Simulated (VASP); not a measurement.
A convergence study with VASP on ZnO (wurtzite): one setting is varied, all else stays as given below, so the limit is that of these other settings. Each run relaxes cell and ions from the cell shown.

```
ZnO
1.0
    1.62500    -2.81458     0.00000
    1.62500     2.81458     0.00000
    0.00000     0.00000     5.21000
Zn O
2 2
Direct
  0.66667   0.33333   0.50000
  0.33333   0.66667   0.00000
  0.66667   0.33333   0.88200
  0.33333   0.66667   0.38200
```

Method: PBE GGA, VASP's PBE PAW potentials (set 64) (plane waves; VASP 6.6.1). The tightest run used: 700 eV cut-off, 12×12×7 Γ-centred mesh, Gaussian smearing of 0.050 eV, potentials Zn O.

Q: The settings run are 2×2×1 mesh; 3×3×2 mesh; 4×4×2 mesh; 5×5×3 mesh; 6×6×3 mesh; 8×8×4 mesh; 9×9×5 mesh; 10×10×6 mesh; 11×11×6 mesh; 12×12×7 mesh. From which on does the relaxed volume stay within 0.05 Å³/atom of the tightest run?

A: From 3×3×2 mesh on: it is off by 0.015 there and by no more than 0.05 in any finer run, while 2×2×1 mesh is off by 1.004.
```
setting       relaxed volume (Å³/atom)  E (eV/atom)  irreducible k-points  difference judged (Å³/atom)
------------  ------------------------  -----------  --------------------  ---------------------------
2×2×1 mesh                      11.386      -4.4024                     2                        1.004
3×3×2 mesh                      12.405      -4.4365                     6                        0.015
4×4×2 mesh                      12.388      -4.4595                     8                        0.002
5×5×3 mesh                      12.389      -4.4649                    10                        0.001
6×6×3 mesh                      12.389      -4.4660                    14                        0.001
8×8×4 mesh                      12.390      -4.4667                    30                        0.000
9×9×5 mesh                      12.390      -4.4668                    36                        0.000
10×10×6 mesh                    12.390      -4.4669                    56                        0.000
11×11×6 mesh                    12.390      -4.4669                    64                        0.000
12×12×7 mesh                    12.390      -4.4669                    76                        0.000
```

Left out are rungs that failed or repeat a setting and relaxations that didn't move; long series are thinned to 24 rows.

The compound is ZnO in the wurtzite structure. Only the 2×2×1 run left it: there the cell collapsed along c (to 4.34 Å) into flat, hexagonal-BN-like layers, so its volume is that of another structure, reached because the mesh is far too coarse.
